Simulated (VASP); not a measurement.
## How a change of volume changes InAs (F-43m)

Wanted: the response of InAs to a change of volume, as a table, with a fit that predicts a row left out.

Program: VASP 6.6.1. Level of theory: PBEsol; plane waves and PAW (In_d, As), in the first sound run; inputs show where later runs differ. Results are calculated unless marked as measured.

**1. The structure**

The structure is cubic, space group F-43m (No. 216). Conventional cell: a = 6.058 Å, b = 6.058 Å, c = 6.058 Å, α = 90.00°, β = 90.00°, γ = 90.00°. Nearest to In lie 4 As at 2.62 Å. Nearest to As lie 4 In at 2.62 Å. Farther neighbours are not listed.

**2. Relax the crystal, PBEsol**

The series starts from the cell that this level prefers, so that zero strain is near zero stress.

This step took 2 runs in a row; the last is shown.

Level: PBEsol; plane waves and PAW (In_d, As).

INCAR

```
SYSTEM = InAs
PREC = Accurate
ENCUT = 450
EDIFF = 1E-07
NELM = 120
ISMEAR = 0
SIGMA = 0.02
LREAL = .FALSE.
ALGO = Normal
GGA = PS
NBANDS = 15
LASPH = .TRUE.
LORBIT = 11
LWAVE = .FALSE.
LCHARG = .FALSE.
KPAR = 16
IBRION = 2
NSW = 40
ISIF = 3
EDIFFG = -0.005
POTIM = 0.4
```

POSCAR

```
InAs
1.0
    0.0000000000      3.0456045430      3.0456045430
    3.0456045430      0.0000000000      3.0456045430
    3.0456045430      3.0456045430      0.0000000000
In As
1 1
Direct
    0.0000000000      0.0000000000      0.0000000000
    0.2500000000      0.2500000000      0.2500000000
```

KPOINTS

```
Automatic mesh
0
Gamma
9 9 9
0 0 0
```

PAW data sets: In_d and As (PBE family, release 64).

Command:

```
> mpirun -np 16 vasp_std
```

The log of the run:

```text
[banner, memory and clock lines left out]
running   16 mpi-ranks, on    1 nodes
[...]
|                                                                             |
|           W    W    AA    RRRRR   N    N  II  N    N   GGGG   !!!           |
|           W    W   A  A   R    R  NN   N  II  NN   N  G    G  !!!           |
|           W    W  A    A  R    R  N N  N  II  N N  N  G       !!!           |
|           W WW W  AAAAAA  RRRRR   N  N N  II  N  N N  G  GGG   !            |
|           WW  WW  A    A  R   R   N   NN  II  N   NN  G    G                |
|           W    W  A    A  R    R  N    N  II  N    N   GGGG   !!!           |
|                                                                             |
|     For optimal performance we recommend to set                             |
|       NCORE = 2 up to number-of-cores-per-socket                            |
|     NCORE specifies how many cores store one orbital (NPAR=cpu/NCORE).      |
|     This setting can greatly improve the performance of VASP for DFT.       |
[...]
|     You enforced a specific xc type in the INCAR file but a different       |
|     [... a line on the potential file left out ...]
|     I HOPE YOU KNOW WHAT YOU ARE DOING!                                     |
|                                                                             |

 LDA part: xc-table for (Slater+PW92), standard interpolation
 POSCAR, INCAR and KPOINTS ok, starting setup
[...]
entering main loop
       N       E                     dE             d eps       ncg     rms          rms(c)
DAV:   1     0.105999339067E+03    0.10600E+03   -0.77527E+03  1050   0.116E+03
DAV:   2    -0.172912698449E+01   -0.10773E+03   -0.10374E+03  1127   0.283E+02
DAV:   3    -0.860209019903E+01   -0.68730E+01   -0.68405E+01  1372   0.745E+01
DAV:   4    -0.877300027284E+01   -0.17091E+00   -0.17088E+00  1349   0.133E+01
[...]
DAV:  12    -0.848898196075E+01    0.26134E-08   -0.57608E-06  1183   0.252E-02    0.840E-03
DAV:  13    -0.848898207491E+01   -0.11416E-06   -0.11745E-06  1407   0.598E-03    0.393E-03
DAV:  14    -0.848898201898E+01    0.55929E-07   -0.64298E-08   967   0.256E-03
   1 F= -.84889820E+01 E0= -.84889609E+01  d E =-.848898E+01
[...]
reached required accuracy - stopping structural energy minimisation
```

The job ended after 6 s (16 MPI ranks of AMD EPYC 7R43, shared host; peak memory 2.5 GiB; 78 s of CPU time).

Lines that name or quote the potential files are left out of all logs, and their timing lines are given in words.

Parts of OUTCAR (step 2):

```text
  Total        0.0020639      0.0020639      0.0020639      0.0000000      0.0000000     -0.0000000
  in kB        0.0585261      0.0585261      0.0585261      0.0000000      0.0000000     -0.0000000
  external PRESSURE =       0.0585261 kB  Pullay stress =       0.0000000 kB

 POSITION                                       TOTAL-FORCE (eV/Angst)
 -----------------------------------------------------------------------------------
      0.00000      0.00000      0.00000        -0.000000     -0.000000     -0.000000
      1.52280      1.52280      1.52280         0.000000      0.000000      0.000000
 -----------------------------------------------------------------------------------
    total drift:                                0.000000      0.000000      0.000000

  FREE ENERGIE OF THE ION-ELECTRON SYSTEM (eV)
  ---------------------------------------------------
  free  energy   TOTEN  =        -8.4889820190 eV

  energy  without entropy=       -8.4889396974  energy(sigma->0) =       -8.48896086

 reached required accuracy - stopping structural energy minimisation

[... 3 further parts left out ...]
[key lines of the parts left out:]
E-fermi :   4.1613
```

Read from the output:

| Item | Value |
| --- | --- |
| energy(sigma→0) of the program | -8.4890 eV |
| stress, compression positive | xx, yy, zz 0.01, 0.01, 0.01 GPa |
| volume | 56.500 Å³ |
| ionic steps | 1 |

**3. Relax at fixed volume, PBEsol**

One member in full: the volume is scaled by 0.94, and the cell is held.

Level: PBEsol; plane waves and PAW (In_d, As).

INCAR, as its differences from that of step 2:

```diff
@@ -15,7 +15,8 @@
 LCHARG = .FALSE.
-KPAR = 16
+KPAR = 4
 IBRION = 2
 NSW = 40
-ISIF = 3
-EDIFFG = -0.005
+ISIF = 2
+EDIFFG = -0.004
 POTIM = 0.4
+MAXMIX = 40
```

POSCAR

```
InAs
1.0
    0.0000000000      2.9834319030      2.9834319030
    2.9834319030      0.0000000000      2.9834319030
    2.9834319030      2.9834319030      0.0000000000
In As
1 1
Direct
    0.0000000000      0.0000000000      0.0000000000
    0.2500000000      0.2500000000      0.2500000000
```

KPOINTS is that of step 2.

Command:

```
> mpirun -np 4 vasp_std
```

The log of the run:

```text
[banner, memory and clock lines left out]
running    4 mpi-ranks, on    1 nodes
[...]
[... a notice as in an earlier step ...]

 LDA part: xc-table for (Slater+PW92), standard interpolation
 POSCAR, INCAR and KPOINTS ok, starting setup
[...]
entering main loop
       N       E                     dE             d eps       ncg     rms          rms(c)
DAV:   1     0.112032528543E+03    0.11203E+03   -0.76421E+03  1050   0.120E+03
DAV:   2    -0.142204572703E+01   -0.11345E+03   -0.10973E+03  1127   0.296E+02
DAV:   3    -0.858213823766E+01   -0.71601E+01   -0.71281E+01  1351   0.770E+01
DAV:   4    -0.875540853163E+01   -0.17327E+00   -0.17322E+00  1275   0.137E+01
[...]
DAV:  13    -0.844881201375E+01   -0.50667E-07   -0.14449E-06  1337   0.651E-03    0.171E-03
DAV:  14    -0.844881187496E+01    0.13880E-06   -0.64802E-08   946   0.225E-03    0.134E-03
DAV:  15    -0.844881192450E+01   -0.49544E-07   -0.76456E-09   672   0.104E-03
   1 F= -.84488119E+01 E0= -.84487908E+01  d E =-.844881E+01
[...]
reached required accuracy - stopping structural energy minimisation
```

The job ended after 9.8 s (4 MPI ranks; peak memory 0.56 GiB).

Parts of OUTCAR (step 3):

```text
  Total        1.3253426      1.3253426      1.3253426      0.0000000      0.0000000      0.0000000
  in kB       39.9816158     39.9816158     39.9816158      0.0000000      0.0000000      0.0000000
  external PRESSURE =      39.9816158 kB  Pullay stress =       0.0000000 kB

 POSITION                                       TOTAL-FORCE (eV/Angst)
 -----------------------------------------------------------------------------------
      0.00000      0.00000      0.00000        -0.000000      0.000000      0.000000
      1.49172      1.49172      1.49172         0.000000     -0.000000     -0.000000
 -----------------------------------------------------------------------------------
    total drift:                                0.000000      0.000000     -0.000000

  FREE ENERGIE OF THE ION-ELECTRON SYSTEM (eV)
  ---------------------------------------------------
  free  energy   TOTEN  =        -8.4488119245 eV

  energy  without entropy=       -8.4487696029  energy(sigma->0) =       -8.44879076

[... 2 parts as in an earlier step ...]

[... 2 further parts left out ...]
[key lines of the parts left out:]
E-fermi :   4.7950
```

This run gave:

| Property | Result |
| --- | --- |
| energy(sigma→0) of the program | -8.4488 eV |
| stress, compression positive | xx, yy, zz 4.00, 4.00, 4.00 GPa |
| ionic steps | 1 |

**4. Band edges, TB-mBJ with spin-orbit coupling**

Short lines in KPOINTS_OPT sample the zone centre, for masses, and the other valleys.

Level: TB-mBJ, spin-orbit coupling; plane waves and PAW (In_d, As).

TB-mBJ has no energy functional, so the total energy, stress and pressure in this output mean nothing.

INCAR

```
SYSTEM = InAs
PREC = Accurate
ENCUT = 450
EDIFF = 1E-06
NELM = 150
ISMEAR = 0
SIGMA = 0.02
LREAL = .FALSE.
ALGO = Normal
METAGGA = MBJ
LASPH = .TRUE.
LNONCOLLINEAR = .TRUE.
MAGMOM = 0 0 0 0 0 0
NBANDS = 28
GGA_COMPAT = .FALSE.
LSORBIT = .TRUE.
LWAVE = .FALSE.
LCHARG = .FALSE.
KPAR = 4
```

POSCAR is that of step 3.

KPOINTS

```
Automatic mesh
0
Gamma
7 7 7
0 0 0
```

KPOINTS_OPT

```
Line mode
6
Line-mode
Reciprocal
  0.00000000   0.00000000   0.00000000
  0.02374140   0.02374140   0.00000000

  0.00000000   0.00000000   0.00000000
  0.00000000  -0.02374140  -0.02374140

  0.31000000   0.31000000   0.00000000
  0.50000000   0.50000000   0.00000000

  0.00000000   0.31000000   0.31000000
  0.00000000   0.50000000   0.50000000

  0.45000000   0.45000000   0.45000000
  0.50000000   0.50000000   0.50000000

  0.45000000   0.00000000   0.00000000
  0.50000000   0.00000000   0.00000000

  0.42500000   0.42500000   0.00000000
  0.42500000   0.44874140   0.02374140

  0.50000000   0.50000000   0.50000000
  0.48321230   0.51678770   0.50000000
```

Command:

```
> mpirun -np 4 vasp_ncl
```

The log of the run:

```text
[banner, memory and clock lines left out]
running    4 mpi-ranks, on    1 nodes
[...]
[... a notice as in an earlier step ...]

 LDA part: xc-table for (None), standard interpolation
 POSCAR, INCAR and KPOINTS ok, starting setup
[...]
entering main loop
       N       E                     dE             d eps       ncg     rms          rms(c)
DAV:   1     0.546822085300E+03    0.54682E+03   -0.72068E+03  1684   0.128E+03
DAV:   2     0.410018774111E+03   -0.13680E+03   -0.13158E+03  1696   0.337E+02
DAV:   3     0.395871815206E+03   -0.14147E+02   -0.13935E+02  2092   0.123E+02
DAV:   4     0.395325274602E+03   -0.54654E+00   -0.54526E+00  2096   0.246E+01
[...]
DAV:  31     0.397356033959E+03    0.15429E-05   -0.15370E-09   888   0.514E-04    0.156E-04
DAV:  32     0.397356027641E+03   -0.63182E-05   -0.10072E-09   888   0.263E-04    0.221E-04
DAV:  33     0.397356027482E+03   -0.15926E-06   -0.71804E-10   888   0.317E-04
   1 F= 0.39735603E+03 E0= 0.39735603E+03  d E =-.146068E-17  mag=    -0.0000    -0.0000    -0.0000
 Start KPOINTS_OPT (optional k-point list driver)
k-point batch [1-30\48]
       N       E                     dE             ncg
DAV:   1     0.196662242342E+04   -0.65221E+04     1688
DAV:   2    -0.221908188162E+04   -0.41857E+04     1692
DAV:   3    -0.271033218071E+04   -0.49125E+03     2072
DAV:   4    -0.273244963603E+04   -0.22117E+02     2064
DAV:   5    -0.273402391751E+04   -0.15743E+01     3192
DAV:   6    -0.273403619542E+04   -0.12278E-01     2360
DAV:   7    -0.273403683112E+04   -0.63570E-03     3016
DAV:   8    -0.273403684927E+04   -0.18142E-04     2384
DAV:   9    -0.273403685024E+04   -0.97135E-06     1596
k-point batch [31-48\48]
       N       E                     dE             ncg
DAV:   1     0.656623198088E+04   -0.74896E+04     1008
DAV:   2     0.408230509437E+04   -0.24839E+04     1008
DAV:   3     0.380088458462E+04   -0.28142E+03     1228
DAV:   4     0.378970597303E+04   -0.11179E+02     1248
DAV:   5     0.378877808672E+04   -0.92789E+00     1952
DAV:   6     0.378877191746E+04   -0.61693E-02     1364
DAV:   7     0.378877163182E+04   -0.28564E-03     1776
DAV:   8     0.378877162301E+04   -0.88058E-05     1548
DAV:   9     0.378877162277E+04   -0.24537E-06      976
```

Wall time 2.2 min (4 MPI ranks); peak memory 1.3 GiB; 8.8 min of CPU time.

OUTCAR, selected parts (step 4):

```text
  LATTYP: Found a face centered cubic cell.
 ALAT       =     5.9668638060

 Subroutine GETGRP returns: Found 24 space group operations
 (whereof 24 operations were pure point group operations)

The static configuration has the point symmetry T_d .

 Found     30 irreducible k-points:

   k-points           NKPTS =     30   k-points in BZ     NKDIM =     30   number of bands    NBANDS=     28

   dimension x,y,z NGX =    30 NGY =   30 NGZ =   30
   dimension x,y,z NGXF=    60 NGYF=   60 NGZF=   60

   ENCUT  =  450.0 eV  33.07 Ry    5.75 a.u.   7.30  7.30  7.30*2*pi/ulx,y,z

   NELECT =      18.0000    total number of electrons

 E-fermi :   5.1629

 k-point     1 :       0.0000    0.0000    0.0000
  band No.  band energies     occupation
    ...
     14       4.7300      1.00000
     15       5.0507      1.00000
     16       5.0507      1.00000
     17       5.0507      1.00000
     18       5.0507      1.00000
     19       5.8777      0.00000
     20       5.8777      0.00000
     21       9.0164      0.00000
     22       9.0164      0.00000
     23       9.4477      0.00000
    ...

 k-point     2 :       0.1429    0.0000    0.0000
  band No.  band energies     occupation
    ...
     14       3.1229      1.00000
     15       4.6018      1.00000
     16       4.6018      1.00000
     17       4.8125      1.00000
     18       4.8237      1.00000
     19       6.9202      0.00000
     20       6.9202      0.00000
     21       9.4319      0.00000
     22       9.4319      0.00000
     23       9.7137      0.00000
    ...

  Total      -62.3345469    -62.3345469    -62.3345469      0.0000000      0.0000000     -0.0000000
  in kB    -1880.4465999  -1880.4465999  -1880.4465999      0.0000000      0.0000000     -0.0000000
  external PRESSURE =   -1880.4465999 kB  Pullay stress =       0.0000000 kB

 POSITION                                       TOTAL-FORCE (eV/Angst)
 -----------------------------------------------------------------------------------
      0.00000      0.00000      0.00000        -0.000000     -0.000000     -0.000000
      1.49172      1.49172      1.49172         0.000000      0.000000      0.000000
 -----------------------------------------------------------------------------------
    total drift:                                0.000000      0.000000      0.000000

  FREE ENERGIE OF THE ION-ELECTRON SYSTEM (eV)
  ---------------------------------------------------
  free  energy   TOTEN  =       397.3560274820 eV

  energy  without entropy=      397.3560274820  energy(sigma->0) =      397.35602748

 Spin-Orbit-Coupling matrix elements
 Ion:    1  E_soc:     -0.0680753
 Ion:    2  E_soc:     -0.0232296

[... 1 part as in an earlier step ...]

[... 7 further parts left out ...]
```

**5. Band edges, r2SCAN**

Short lines in KPOINTS_OPT sample the zone centre, for masses, and the other valleys.

Level: r2SCAN; plane waves and PAW (In_d, As).

INCAR

```
SYSTEM = InAs
PREC = Accurate
ENCUT = 450
EDIFF = 1E-06
NELM = 100
ISMEAR = 0
SIGMA = 0.02
LREAL = .FALSE.
ALGO = Normal
METAGGA = R2SCAN
LASPH = .TRUE.
NBANDS = 14
LWAVE = .FALSE.
LCHARG = .FALSE.
KPAR = 4
```

POSCAR is that of step 4.

KPOINTS is that of step 4.

KPOINTS_OPT is that of step 4.

Command:

```
> mpirun -np 4 vasp_std
```

The log of the run:

```text
[... set-up lines as in an earlier step ...]
 entering main loop
       N       E                     dE             d eps       ncg     rms          rms(c)
DAV:   1     0.810073541920E+02    0.81007E+02   -0.80662E+03   572   0.132E+03
DAV:   2    -0.335563894629E+02   -0.11456E+03   -0.11049E+03   608   0.318E+02
DAV:   3    -0.411683560219E+02   -0.76120E+01   -0.75708E+01   722   0.863E+01
DAV:   4    -0.413726703474E+02   -0.20431E+00   -0.20425E+00   690   0.153E+01
[...]
DAV:  11    -0.379991266930E+02   -0.48578E-04   -0.68636E-05   712   0.631E-02    0.392E-02
DAV:  12    -0.379991006479E+02    0.26045E-04   -0.50379E-05   620   0.777E-02    0.218E-02
DAV:  13    -0.379991003065E+02    0.34142E-06   -0.75464E-06   656   0.163E-02
   1 F= -.37999100E+02 E0= -.37999100E+02  d E =-.478852E-13
 Start KPOINTS_OPT (optional k-point list driver)
k-point batch [1-20\48]
       N       E                     dE             ncg
DAV:   1     0.555727554544E+03   -0.37234E+04      560
DAV:   2    -0.174813556312E+04   -0.23039E+04      578
DAV:   3    -0.191477642989E+04   -0.16664E+03      728
DAV:   4    -0.191949044126E+04   -0.47140E+01      694
DAV:   5    -0.191967324897E+04   -0.18281E+00      838
DAV:   6    -0.191967713821E+04   -0.38892E-02      728
DAV:   7    -0.191967727980E+04   -0.14159E-03      820
DAV:   8    -0.191967728168E+04   -0.18762E-05      464
DAV:   9    -0.191967728183E+04   -0.14582E-06      388
[...]
k-point batch [41-48\48]
       N       E                     dE             ncg
DAV:   1     0.630359235125E+04   -0.38629E+04      224
DAV:   2     0.539281829996E+04   -0.91077E+03      236
DAV:   3     0.532675343512E+04   -0.66065E+02      302
DAV:   4     0.532517274094E+04   -0.15807E+01      258
DAV:   5     0.532508450939E+04   -0.88232E-01      368
DAV:   6     0.532508321768E+04   -0.12917E-02      276
DAV:   7     0.532508315347E+04   -0.64204E-04      378
DAV:   8     0.532508315302E+04   -0.45073E-06      218
```

Wall time 35 s (4 MPI ranks); peak memory 0.59 GiB.

OUTCAR, selected parts (step 5):

```text
  Total        1.6061988      1.6061988      1.6061988     -0.0000000      0.0000000     -0.0000000
  in kB       48.4542065     48.4542065     48.4542065     -0.0000000      0.0000000     -0.0000000
  external PRESSURE =      48.4542065 kB  Pullay stress =       0.0000000 kB

 POSITION                                       TOTAL-FORCE (eV/Angst)
 -----------------------------------------------------------------------------------
      0.00000      0.00000      0.00000         0.000000      0.000000     -0.000000
      1.49172      1.49172      1.49172        -0.000000     -0.000000      0.000000
 -----------------------------------------------------------------------------------
    total drift:                               -0.000003     -0.000003     -0.000003

  FREE ENERGIE OF THE ION-ELECTRON SYSTEM (eV)
  ---------------------------------------------------
  free  energy   TOTEN  =       -37.9991003065 eV

  energy  without entropy=      -37.9991003065  energy(sigma->0) =      -37.99910031

[... 1 part as in an earlier step ...]

[... 2 further parts left out ...]
[key lines of the parts left out:]
E-fermi :   4.7860
```

Read from the output:

| Property | Result |
| --- | --- |
| energy(sigma→0) of the program | -37.9991 eV |
| stress, compression positive | xx, yy, zz 4.85, 4.85, 4.85 GPa |

The run ends at a pressure of 4.85 GPa.

[end of part 1 of 2]

[Lines on the potential files, build, host, timing and source positions are cut from VASP's logs without a mark.]

[Logs are printed without paths, hosts, clocks, repeated set-up lines and the standing remarks that a program may print on its own settings, such as how far it seeks lower states.]

[Hosts, paths, dates, database ids (printed as entryN), source tags and the programs' standing remarks are cut or masked in the printed files.]

[In band tables of VASP the shares of atoms and orbitals are scaled to a sum of 1 inside the atoms' spheres.]
